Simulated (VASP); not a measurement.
**CdAu2S2: single point with PBE**

The system is CdAu2S2.

```xyz
5
Lattice="3.6923 0.0000 0.0000 0.0000 3.6923 0.0000 0.0000 0.0000 7.1703" Properties=species:S:1:pos:R:3 pbc="T T T"
Cd    0.0000    0.0000    0.0000
S     1.8462    0.0000    3.5851
S     0.0000    1.8462    3.5851
Au    1.8462    1.8462    5.8147
Au    1.8462    1.8462    1.3556
```

The cell was built by a generator and needn't be a form met in nature.

The cell isn't the ideal one: species swapped into the BaP2Pd2 type (P4/mmm, No. 123).

- Program: VASP 6.6.1
- Task: single point
- Functional: PBE
- Potentials or basis: VASP PAW PBE potentials, release 64 (Cd, S, Au)
- Cutoff: 520 eV
- k mesh: 4 × 4 × 4
- Occupations: gaussian, width 0.1 eV
- Spin: no spin polarisation
- Dipole correction: no
- Further INCAR settings: ALGO = Normal; EDIFF = 1e-06; NBANDS = 31

```yaml
Pressure: 0.1 GPa
Largest_force: 0.040 eV/Å
Band_gap_on_the_k_mesh: none (metal or under the smearing width)
```

Forces in eV/Å, atoms in the order of the input:
```
Cd   0.000  0.000  0.000
S    0.000  0.000  0.000
S    0.000  0.000  0.000
Au   0.000  0.000 -0.040
Au   0.000  0.000  0.040
```

Levels at points of the mesh, in eV from the Fermi level:
```csv
k point,band 20,band 21,band 22,band 23,band 24,band 25,band 26,band 27
"(0.00, 0.00, 0.00)",-3.39,-3.39,-0.03,1.56,1.93,1.93,2.39,4.48
"(0.50, 0.00, 0.00)",-2.32,-2.11,-2.07,-1.95,-1.91,-1.83,2.67,2.78
"(0.50, 0.50, 0.00)",-1.23,-1.23,-0.34,-0.15,0.42,0.42,1.79,3.23
"(0.00, 0.00, 0.50)",-2.61,-2.61,-1.21,-0.08,1.99,1.99,3.84,4.06
"(0.50, 0.00, 0.50)",-2.31,-2.27,-2.25,-1.95,-1.62,0.28,0.88,1.72
"(0.50, 0.50, 0.50)",-3.09,-2.65,-0.95,1.77,2.26,2.26,3.10,3.24
```

It took 27 s on 1 thread of Intel(R) Xeon(R) Platinum 8559C (Emerald Rapids), on a shared host, peak memory 0.22 GiB.

Caveat: the k mesh is coarse (spacing up to 0.43 Å⁻¹), so the values aren't converged. Spin-orbit coupling is left out, which matters for the levels of Au.
